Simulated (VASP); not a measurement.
Computed with PBEsol GGA, VASP's PBE PAW potentials (set 64) (plane waves; VASP 6.6.1).

A VASP calculation is set up with these files.

File POSCAR:
```
VZr3N4
1
    4.4700000000     0.0000000000     0.0000000000
    0.0000000000     4.4700000000     0.0000000000
    0.0000000000     0.0000000000     4.4700000000
Zr N V
3 4 1
Direct
  0.0000000000   0.0000000000   0.0000000000
  0.5000000000   0.5000000000   0.0000000000
  0.5000000000   0.0000000000   0.5000000000
  0.5000000000   0.5000000000   0.5000000000
  0.0000000000   0.0000000000   0.5000000000
  0.0000000000   0.5000000000   0.0000000000
  0.5000000000   0.0000000000   0.0000000000
  0.0000000000   0.5000000000   0.5000000000
```

### KPOINTS
```
K-points
0
gamma
6 6 6
```

INCAR:
```
LMAXMIX  =  4
LWAVE  =  .FALSE.
ISMEAR  =  1   ! Methfessel-Paxton
GGA  =  PS   ! PBEsol
SIGMA  =  0.1   ! width (eV)
ALGO  =  Normal
PREC  =  Accurate
SYSTEM  =  VZr3N4
NSW  =  60   ! most ionic steps
LREAL  =  .FALSE.
LASPH  =  .TRUE.   ! aspherical one-centre terms
ISIF  =  3   ! ions, shape and volume
EDIFFG  =  -0.02   ! ionic stop
LCHARG  =  .FALSE.
IBRION  =  2
NELM  =  100   ! most electronic steps
ENCUT  =  520
EDIFF  =  1E-6   ! SCF stop (eV)
```

POTCAR, in this order: Zr_sv N V_sv (PBE.64 set). Program: vasp_std.

Problem. What does the run give for the energy per atom (σ→0), volume per atom, band gap (on the k-mesh)?

Solution. 
```
Property                                                     Value
------------------------  ----------------------------------------
energy per atom (σ→0)                              -10562 meV/atom
band gap (on the k-mesh)  none (metal, semimetal or under 0.01 eV)
volume per atom                                      11.12 Å³/atom
```

File OSZICAR:
```
...
DAV:   3    -0.844944156972E+02    0.95652E-01   -0.75687E-01  2088   0.297E+00    0.650E-01
DAV:   4    -0.844912168157E+02    0.31989E-02   -0.25788E-02  2143   0.950E-01    0.286E-01
DAV:   5    -0.844914666258E+02   -0.24981E-03   -0.20905E-03  2230   0.204E-01    0.117E-01
DAV:   6    -0.844915636588E+02   -0.97033E-04   -0.18112E-04  2475   0.588E-02    0.688E-02
DAV:   7    -0.844916146826E+02   -0.51024E-04   -0.13915E-04  2464   0.443E-02    0.280E-02
DAV:   8    -0.844916205177E+02   -0.58351E-05   -0.18710E-05  2397   0.183E-02    0.106E-02
DAV:   9    -0.844916196321E+02    0.88557E-06   -0.33475E-06  1490   0.855E-03
   3 F= -.84491620E+02 E0= -.84492447E+02  d E =-.104687E-02
```

The structure was generated: VZr3N4 was put into an ordered model structure (Pm-3m), which need not be its known phase. This run relaxes it. Symmetry was kept, so distortions that lower it aren't found. The start is the generated cell with a = 4.47 Å. The run is not spin-polarised, so no magnetic state was tried. The electron count is odd and the run is not spin-polarised, which forces a metal.
